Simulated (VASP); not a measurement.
# TlCoF3 (Pm-3m) in VASP: single point with PBEsol+U

Aim: the single point of TlCoF3 with PBEsol+U.

Everything below comes from runs of VASP 6.6.1. Logs are shortened: lines on timing, memory, paths and dates and some standing lists are left out, and cuts for length are marked.

## (1) The cell of the first run

It takes space group Pm-3m (No. 221, cubic). Conventional cell: a = 4.055 Å, b = 4.055 Å, c = 4.055 Å, α = 90.00°, β = 90.00°, γ = 90.00°. Within 2.7 Å of Co (site symmetry m-3m) lie 6 F at 2.03 Å. F (site symmetry 4/mmm) has 2 Co at 2.03 Å within 2.7 Å. Tl (site symmetry m-3m) has 12 F at 2.87 Å and 8 Co at 3.51 Å within 3.8 Å.

## (2) Single point, PBEsol+U, collinear spin, ferromagnetic start

Input file POSCAR:

```
TlCoF3
1.0
    4.0552893400      0.0000000000      0.0000000000
    0.0000000000      4.0552893400      0.0000000000
    0.0000000000      0.0000000000      4.0552893400
Co F Tl
1 3 1
Direct
    0.0000000000      0.0000000000      0.0000000000
    0.5000000000      0.0000000000      0.0000000000
    0.0000000000      0.5000000000      0.0000000000
    0.0000000000      0.0000000000      0.5000000000
    0.5000000000      0.5000000000      0.5000000000
```

Input file INCAR.step1:

```
PREC     = Accurate       # precision mode
ENCUT    = 520            # plane-wave cutoff, eV
EDIFF    = 1E-6           # SCF threshold, eV
ISMEAR   = 0              # smearing method
SIGMA    = 0.0588         # smearing width, eV
LREAL    = F              # projectors in reciprocal space
LASPH    = T              # aspherical terms in the spheres
NELM     = 150            # most SCF steps
ALGO     = Normal         # electronic algorithm
ISIF     = 2              # what is computed and relaxed
LWAVE    = F              # write WAVECAR
LCHARG   = T              # write CHGCAR
ISPIN    = 2              # spin polarisation
MAGMOM   = 3 0 0 0 0      # initial moments
LMAXMIX  = 4              # l up to which the mixer works
LDAU     = T              # DFT+U
LDAUTYPE = 2            
LDAUL    = 2 -1 -1        # shell
LDAUU    = 2.23 0 0       # U, eV
LDAUJ    = 0 0 0        
LDAUPRINT= 1            
GGA      = PS             # functional
NBANDS   = 34             # bands
ISYM     = 0            
KPAR     = 4
```

Input file KPOINTS.step1:

```
regular mesh
0
Gamma
  6 6 6
```

Input file INCAR.step2:

```
PREC     = Accurate       # precision mode
ENCUT    = 520            # plane-wave cutoff, eV
EDIFF    = 1E-6           # SCF threshold, eV
ISMEAR   = -5             # smearing method
SIGMA    = 0.0588         # smearing width, eV
LREAL    = F              # projectors in reciprocal space
LASPH    = T              # aspherical terms in the spheres
NELM     = 150            # most SCF steps
ALGO     = Normal         # electronic algorithm
ISIF     = 2              # what is computed and relaxed
LWAVE    = F              # write WAVECAR
LCHARG   = F              # write CHGCAR
ISPIN    = 2              # spin polarisation
MAGMOM   = 3 0 0 0 0      # initial moments
LORBIT   = 10             # projections on sites
LMAXMIX  = 4              # l up to which the mixer works
LDAU     = T              # DFT+U
LDAUTYPE = 2            
LDAUL    = 2 -1 -1        # shell
LDAUU    = 2.23 0 0       # U, eV
LDAUJ    = 0 0 0        
LDAUPRINT= 1            
GGA      = PS             # functional
NBANDS   = 34             # bands
NEDOS    = 2001           # points of the DOS
ICHARG   = 11             # starting density
ISYM     = 0            
KPAR     = 4
```

Input file KPOINTS.step2:

```
regular mesh
0
Gamma
  9 9 9
```

Potentials or basis: VASP PAW PBE potentials, release 64 (Co, F, Tl_d).

On the command line:

```
cat potpaw_PBE.64/Co/POTCAR potpaw_PBE.64/F/POTCAR potpaw_PBE.64/Tl_d/POTCAR > POTCAR
cp INCAR.step1 INCAR
cp KPOINTS.step1 KPOINTS
mpirun -np 4 vasp_std > vasp.out
cp INCAR.step2 INCAR
cp KPOINTS.step2 KPOINTS
mpirun -np 4 vasp_std > vasp.out
```

OUTCAR:

```text
PREC = Accurate
   ENCUT = 520
   EDIFF = 1E-6
   ISMEAR = -5
   LREAL = F
   LASPH = T
   NELM = 150
   ISIF = 2
   ISPIN = 2
   LORBIT = 10
   GGA = PS
   ICHARG = 11
   ISYM = 0

 ion  position               nearest neighbor table
   1  0.000  0.000  0.000-   2 2.03   3 2.03   4 2.03   4 2.03   3 2.03   2 2.03   5 3.51   5 3.51
                             5 3.51   5 3.51   5 3.51   5 3.51   5 3.51   5 3.51
   2  0.500  0.000  0.000-   1 2.03   1 2.03   5 2.87   5 2.87   5 2.87   5 2.87
   3  0.000  0.500  0.000-   1 2.03   1 2.03   5 2.87   5 2.87   5 2.87   5 2.87
   4  0.000  0.000  0.500-   1 2.03   1 2.03   5 2.87   5 2.87   5 2.87   5 2.87
   5  0.500  0.500  0.500-   2 2.87   3 2.87   4 2.87   2 2.87   3 2.87   2 2.87   4 2.87   2 2.87
                             3 2.87   4 2.87   3 2.87   4 2.87   1 3.51   1 3.51   1 3.51   1 3.51

IMPORTANT INFORMATION: All symmetrisations will be switched off!
NOSYMM: (Re-)initialisation of all symmetry stuff for point group C_1.

----------------------------------------------------------------------------------------

                                     Primitive cell

  volume of cell :      66.6907

  direct lattice vectors                    reciprocal lattice vectors
     4.055289340  0.000000000  0.000000000     0.246591529  0.000000000  0.000000000
     0.000000000  4.055289340  0.000000000     0.000000000  0.246591529  0.000000000
     0.000000000  0.000000000  4.055289340     0.000000000  0.000000000  0.246591529

  length of vectors
     4.055289340  4.055289340  4.055289340     0.246591529  0.246591529  0.246591529

  position of ions in fractional coordinates (direct lattice)
     0.000000000  0.000000000  0.000000000
     0.500000000  0.000000000  0.000000000
     0.000000000  0.500000000  0.000000000
     0.000000000  0.000000000  0.500000000
     0.500000000  0.500000000  0.500000000

  ion indices of the primitive-cell ions
   primitive index   ion index
                 1           1
                 2           2
                 3           3
                 4           4
                 5           5

----------------------------------------------------------------------------------------

 KPOINTS: regular mesh

Automatic generation of k-mesh.
 Grid dimensions read from file:
 generate k-points for:    9    9    9

 Generating k-lattice:

  Cartesian coordinates                     Fractional coordinates (reciprocal lattice)
     0.027399059  0.000000000  0.000000000     0.111111111  0.000000000  0.000000000
     0.000000000  0.027399059  0.000000000     0.000000000  0.111111111  0.000000000
     0.000000000  0.000000000  0.027399059     0.000000000  0.000000000  0.111111111

  Length of vectors
     0.027399059  0.027399059  0.027399059

  Shift w.r.t. Gamma in fractional coordinates (k-lattice)
     0.000000000  0.000000000  0.000000000

 TETIRR: Found   2184 inequivalent tetrahedra from     4374

 Subroutine IBZKPT returns following result:
 ===========================================

 Found    365 irreducible k-points:

 Following reciprocal coordinates:
            Coordinates               Weight
  0.000000  0.000000  0.000000      1.000000
  0.111111  0.000000  0.000000      2.000000
  0.000000  0.111111  0.000000      2.000000
  0.000000  0.000000  0.111111      2.000000
  0.222222  0.000000  0.000000      2.000000
  0.000000  0.222222  0.000000      2.000000
[... 16 lines left out ...]
 -0.111111  0.222222  0.000000      2.000000
 -0.222222  0.000000  0.111111      2.000000
 [... further k-points ...]
[... 25 lines left out ...]
   ISYM   =      0    0-nonsym 1-usesym 2-fastsym
   POTIM  = 0.5000    time-step for ionic-motion
   TEBEG  =    0.0;   TEEND  =   0.0 temperature during run
   PSTRESS=    0.0 pullay stress
   NELECT =      43.0000    total number of electrons
   NUPDOWN=      -1.0000    fix difference up-down
   EMIN   =  10.00;   EMAX   =-10.00  energy-range for DOS
   EFERMI =   0.00;   METHOD = LEGACY
   ISMEAR =    -5;   SIGMA  =   0.06  broadening in eV -4-tet -1-fermi 0-gaus
   EFERMI_NEDOS =   21; number of points for ismear=-14 and -15
   IALGO  =     38    algorithm
   IMIX   =      4    mixing-type and parameters
     AMIX     =   0.40;   BMIX     =  1.00
     AMIX_MAG =   1.60;   BMIX_MAG =  1.00
  volume/ion in A,a.u.               =      13.34        90.01
  Fermi-wavevector in a.u.,A,eV,Ry     =   1.414303  2.672645 27.215095  2.000253
  Thomas-Fermi vector in A             =   2.535859
   LORBIT       =     10    0 simple, 1 ext, 2 COOP (PROOUT), +10 PAW based schemes
 LDA+U is selected, type is set to LDAUTYPE =  2
   angular momentum for each species LDAUL =     2   -1   -1
   U (eV)           for each species LDAUU =   2.2  0.0  0.0
   J (eV)           for each species LDAUJ =   0.0  0.0  0.0
   GGA     = PS    functional components
   LHFCALC =     F    Hartree Fock is set to
   AEXX    =    0.0000 exact exchange contribution
   IVDW    =     0    specifies the selected vdW correction
   LEPSILON=     F    determine dielectric tensor
   LRPA    =     F    only Hartree local field effects (RPA)
 spin polarized calculation
 Fermi weights with tetrahedron method with Bloechl corrections
  energy-cutoff  :      520.00
  volume of cell :       66.69
 maximum number of plane-waves:      1812
 NGX is ok and might be reduce to    30

atom =   1  type =  1  l = 2

 onsite density matrix

spin component  1

  0.9682  0.0000 -0.0000 -0.0000  0.0000
  0.0000  0.9682  0.0000  0.0000 -0.0000
 -0.0000  0.0000  1.0137 -0.0000 -0.0000
 -0.0000  0.0000 -0.0000  0.9682 -0.0000
  0.0000 -0.0000 -0.0000 -0.0000  1.0137

spin component  2

  0.6632 -0.0001 -0.0000  0.0000  0.0000
 -0.0001  0.6632  0.0000  0.0000  0.0000
 -0.0000  0.0000  0.1139  0.0000  0.0000
  0.0000  0.0000  0.0000  0.6632  0.0000
  0.0000  0.0000  0.0000  0.0000  0.1139

 occupancies and eigenvectors

  o =  0.1139  v =  0.0000  0.0000  0.0000  0.0000  0.0000 -0.0000 -0.0000 -0.2055 -0.0000  0.9787      0.0000  0.0000  0.0000  0.0000  0.0000  0.0000  0.0000  0.0000  0.0000  0.0000
  o =  0.1139  v =  0.0000  0.0000  0.0000  0.0000  0.0000 -0.0000  0.0000 -0.9787  0.0000 -0.2055      0.0000  0.0000  0.0000  0.0000  0.0000  0.0000  0.0000  0.0000  0.0000  0.0000
  o =  0.6631  v =  0.0000  0.0000  0.0000  0.0000  0.0000  0.7036  0.6588 -0.0000 -0.2662  0.0000      0.0000  0.0000  0.0000  0.0000  0.0000  0.0000  0.0000  0.0000  0.0000  0.0000
  o =  0.6632  v =  0.0000  0.0000  0.0000  0.0000  0.0000 -0.1815  0.5289  0.0000  0.8291  0.0000      0.0000  0.0000  0.0000  0.0000  0.0000  0.0000  0.0000  0.0000  0.0000  0.0000
  o =  0.6633  v =  0.0000  0.0000  0.0000  0.0000  0.0000 -0.6870  0.5351  0.0000 -0.4917 -0.0000      0.0000  0.0000  0.0000  0.0000  0.0000  0.0000  0.0000  0.0000  0.0000  0.0000
  o =  0.9681  v =  0.6900 -0.4643  0.0004  0.5553 -0.0000  0.0000  0.0000  0.0000  0.0000  0.0000      0.0000  0.0000  0.0000  0.0000  0.0000  0.0000  0.0000  0.0000  0.0000  0.0000
  o =  0.9682  v =  0.1454 -0.6626  0.0001 -0.7347 -0.0002  0.0000  0.0000  0.0000  0.0000  0.0000      0.0000  0.0000  0.0000  0.0000  0.0000  0.0000  0.0000  0.0000  0.0000  0.0000
  o =  0.9682  v = -0.7091 -0.5877 -0.0001  0.3896 -0.0000  0.0000  0.0000  0.0000  0.0000  0.0000      0.0000  0.0000  0.0000  0.0000  0.0000  0.0000  0.0000  0.0000  0.0000  0.0000
  o =  1.0137  v =  0.0001  0.0001 -0.4002  0.0002 -0.9164  0.0000  0.0000  0.0000  0.0000  0.0000      0.0000  0.0000  0.0000  0.0000  0.0000  0.0000  0.0000  0.0000  0.0000  0.0000
  o =  1.0137  v = -0.0003  0.0002  0.9164 -0.0000 -0.4002  0.0000  0.0000  0.0000  0.0000  0.0000      0.0000  0.0000  0.0000  0.0000  0.0000  0.0000  0.0000  0.0000  0.0000  0.0000

 number of electron      42.9999954 magnetization       3.0000105

 Free energy of the ion-electron system (eV)
  ---------------------------------------------------
  ext. energy  EPLUGINS =         0.00000000
  ---------------------------------------------------
  free energy    TOTEN  =       -23.43135143 eV

  energy without entropy =      -23.43135143  energy(sigma->0) =      -23.43135143

 E-fermi :   4.4399     XC(G=0): -10.9621

 val. band max:        4.4284411963   @ k =  -0.3333   0.0000   0.2222
 cond. band min:       4.4205617346   @ k =   0.2222  -0.3333   0.2222
 fundamental gap:     -0.0078794616
 Fermi energy:         4.4399246231

 spin component 1

 k-point     1 :       0.0000    0.0000    0.0000
  band No.  band energies     occupation
      1     -19.2241      1.00000
      2     -18.6029      1.00000
      3     -18.6028      1.00000
      4      -5.5509      1.00000
      5      -5.5509      1.00000
      6      -5.4512      1.00000
[... 1721 lines left out ...]
     32      18.9122      0.00000
     33      19.3443      0.00000

 [... further k-points ...]

 [bands above 33 left out]

------------------------ aborting loop because EDIFF is reached ----------------------------------------

  FORCE on cell =-STRESS in cart. coord.  units (eV):
  Direction    XX          YY          ZZ          XY          YZ          ZX
  --------------------------------------------------------------------------------------
  -------------------------------------------------------------------------------------
  Total        0.8936271      0.8910384      0.8949609      0.0040889     -0.0039807     -0.0038991
  in kB       21.4684847     21.4062933     21.5005274      0.0982311     -0.0956324     -0.0936712
  external PRESSURE =      21.4584351 kB  Pullay stress =       0.0000000 kB

 VOLUME and BASIS-vectors are now :
 -----------------------------------------------------------------------------
  energy-cutoff  :      520.00
  volume of cell :       66.69
      direct lattice vectors                 reciprocal lattice vectors
     4.055289340  0.000000000  0.000000000     0.246591529  0.000000000  0.000000000
     0.000000000  4.055289340  0.000000000     0.000000000  0.246591529  0.000000000
     0.000000000  0.000000000  4.055289340     0.000000000  0.000000000  0.246591529

 POSITION                                       TOTAL-FORCE (eV/Angst)
 -----------------------------------------------------------------------------------
      0.00000      0.00000      0.00000        -0.000001      0.000001      0.000000
      2.02764      0.00000      0.00000         0.000001     -0.000000     -0.000001
      0.00000      2.02764      0.00000         0.000000      0.000000     -0.000000
      0.00000      0.00000      2.02764        -0.000000     -0.000000      0.000001
      2.02764      2.02764      2.02764         0.000000     -0.000000      0.000001
 -----------------------------------------------------------------------------------
    total drift:                               -0.000003     -0.000000      0.000001

  FREE ENERGIE OF THE ION-ELECTRON SYSTEM (eV)
  ---------------------------------------------------
  free  energy   TOTEN  =       -23.4313514283 eV

  energy  without entropy=      -23.4313514283  energy(sigma->0) =      -23.43135143

 total charge

# of ion       s       p       d       tot
------------------------------------------
    1        0.265   0.346   7.125   7.737
    2        1.736   4.331   0.000   6.067
    3        1.736   4.331   0.000   6.067
    4        1.736   4.331   0.000   6.067
    5        1.333   0.107   9.683  11.123
--------------------------------------------------
tot          6.806  13.446  16.808  37.060

 magnetization (x)

# of ion       s       p       d       tot
------------------------------------------
    1        0.016   0.016   2.713   2.745
    2        0.006   0.074   0.000   0.080
    3        0.006   0.074   0.000   0.080
    4        0.006   0.074   0.000   0.080
    5        0.002  -0.001  -0.000   0.001
--------------------------------------------------
tot          0.035   0.237   2.713   2.985
```

Wall time 3.4 min (4 MPI ranks of AMD EPYC 9R45 (Zen 5), shared host); peak memory 1.1 GiB.

Results:

```yaml
Net_moment: 3.00 μB per cell
Site_moments: Co +2.75; F +0.08; Tl +0.00 μB
Valence_electrons_inside_the_program's_atomic_spheres: Co 7.74; F 6.07; Tl 11.12
```

Levels at points of the mesh, in eV from the Fermi level:
Spin up:
```tsv
k point	band 20	band 21	band 22	band 23	band 24	band 25	band 26	band 27
(0.00, 0.00, 0.00)	-3.65	-3.38	-3.38	-3.38	5.45	7.25	7.25	7.25
```
Spin down:
```
           k point  band 16  band 17  band 18  band 19  band 20  band 21  band 22  band 23  band 24  band 25
(0.00, 0.00, 0.00)    -4.03    -4.03    -4.03    -0.57    -0.57    -0.57     1.89     1.89     6.16     7.28
```

Eigenvalues of the final occupation matrices:
| site | spin | trace | eigenvalues |
| --- | --- | --- | --- |
| site 1 d | 1 | 4.93 | 0.97 0.97 0.97 1.01 1.01 |
| site 1 d | 2 | 2.22 | 0.11 0.11 0.66 0.66 0.66 |

Caveat: the PAW data sets were made with another functional, which shifts forces and pressure a little; spin-orbit coupling is left out, which moves the levels of the heavy elements; a cell with one magnetic atom can't hold antiferromagnetic order, which such compounds often take.
